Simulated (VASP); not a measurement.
Computed with r2SCAN meta-GGA, VASP's PBE PAW potentials (set 64) (plane waves; VASP).

The input files of a VASP run:

INCAR:
```
# general
SYSTEM  = Ba(211) slab
PREC    = Normal
ENCUT   = 400   # plane-wave cut-off (eV)
LREAL   = .FALSE.
LASPH   = .TRUE.   # aspherical one-centre terms

# electronic loop
EDIFF   = 1E-6   # SCF stop (eV)
NELM    = 100   # most electronic steps
NELMIN  = 4
ALGO    = Normal   # blocked Davidson
LMAXMIX = 4   # l cut-off of mixed one-centre charges
LMIXTAU = .TRUE.

# smearing
ISMEAR  = 1   # Methfessel-Paxton
SIGMA   = 0.1   # width (eV)

# functional
METAGGA = R2SCAN

# output
LWAVE   = .FALSE.
LCHARG  = .FALSE.
LORBIT  = 11
LVHAR   = .TRUE.

# other
LDIPOL  = .TRUE.
IDIPOL  = 3
DIPOL   = 0.5 0.5 0.5
```

### KPOINTS
```
Automatic mesh
0
Gamma
6 4 1
0 0 0
```

POSCAR:
```
Ba(211) slab
25.5479280
  0.1721964017   0.0000000000   0.0000000000
  0.0000000000   0.2811955125   0.0000000000
  0.0000000000   0.0000000000   1.0000000145
Ba
5
Cartesian
  0.0506040556   0.1405977563   0.3385878598
  0.1232382634   0.0000000000   0.4197975878
  0.0000000000   0.1405977563   0.5000000072
  0.0489581383   0.0000000000   0.5802024267
  0.1215923461   0.1405977563   0.6614121547
```

POTCAR, in this order: Ba_sv (PBE.64 set). Program: vasp_std. Read from the step before: WAVECAR.

What VASP printed:

File OSZICAR:
```
       N       E                     dE             d eps       ncg     rms          rms(c)
DAV:   1    -0.130594993422E+03   -0.13059E+03   -0.97780E-05   716   0.378E-02    0.618E-04
DAV:   2    -0.130594993867E+03   -0.44537E-06   -0.60018E-06   688   0.790E-03    0.645E-04
DAV:   3    -0.130594994332E+03   -0.46488E-06   -0.63808E-07   564   0.460E-03    0.497E-04
DAV:   4    -0.130594993356E+03    0.97572E-06   -0.80165E-07   512   0.523E-03
   1 F= -.13059499E+03 E0= -.13059814E+03  d E =0.944369E-02
```

### OUTCAR
```
------------------------ aborting loop because EDIFF is reached ----------------------------------------
  FORCE on cell =-STRESS in cart. coord.  units (eV):
  Direction    XX          YY          ZZ          XY          YZ          ZX
  --------------------------------------------------------------------------------------
  Total        0.5094202     -1.0829244     -0.6956684      0.0000000      0.0000000      0.2302255
  in kB        1.0108512     -2.1488653     -1.3804268      0.0000000      0.0000000      0.4568403
  external PRESSURE =      -0.8394803 kB  Pullay stress =       0.0000000 kB
  volume of cell :      807.42
      direct lattice vectors                 reciprocal lattice vectors
     4.399261272  0.000000000  0.000000000     0.227310891  0.000000000  0.000000000
     0.000000000  7.183962708  0.000000000     0.000000000  0.139198941  0.000000000
     0.000000000  0.000000000 25.547928370     0.000000000  0.000000000  0.039142117
 POSITION                                       TOTAL-FORCE (eV/Angst)
 -----------------------------------------------------------------------------------
      1.29283      3.59198      8.65022        -0.018653      0.000000      0.077027
      3.14848      0.00000     10.72496        -0.020789     -0.000000      0.005078
      0.00000      3.59198     12.77396         0.000000     -0.000000      0.000000
      1.25078      0.00000     14.82297         0.020789     -0.000000     -0.005078
      3.10643      3.59198     16.89771         0.018653     -0.000000     -0.077027
 -----------------------------------------------------------------------------------
    total drift:                                0.000000     -0.000000      0.000000
  FREE ENERGIE OF THE ION-ELECTRON SYSTEM (eV)
  ---------------------------------------------------
  free  energy   TOTEN  =      -130.5949933565 eV

  energy  without entropy=     -130.6044370443  energy(sigma->0) =     -130.59814125

 total charge

# of ion       s       p       d       tot
------------------------------------------
    1        2.077   5.570   0.211   7.858
    2        2.067   5.569   0.245   7.882
    3        2.067   5.561   0.273   7.901
    4        2.067   5.569   0.245   7.882
    5        2.077   5.570   0.211   7.858
--------------------------------------------------
tot         10.356  27.839   1.186  39.381
```
(Selected blocks of OUTCAR.)

This is a static run at fixed atoms. Its electronic loop converged, but the geometry is not fully relaxed: forces of up to 0.08 eV/Å remain on the outer atoms.

The cell is a thin slab with vacuum, built from Ba (bcc): (211) face.
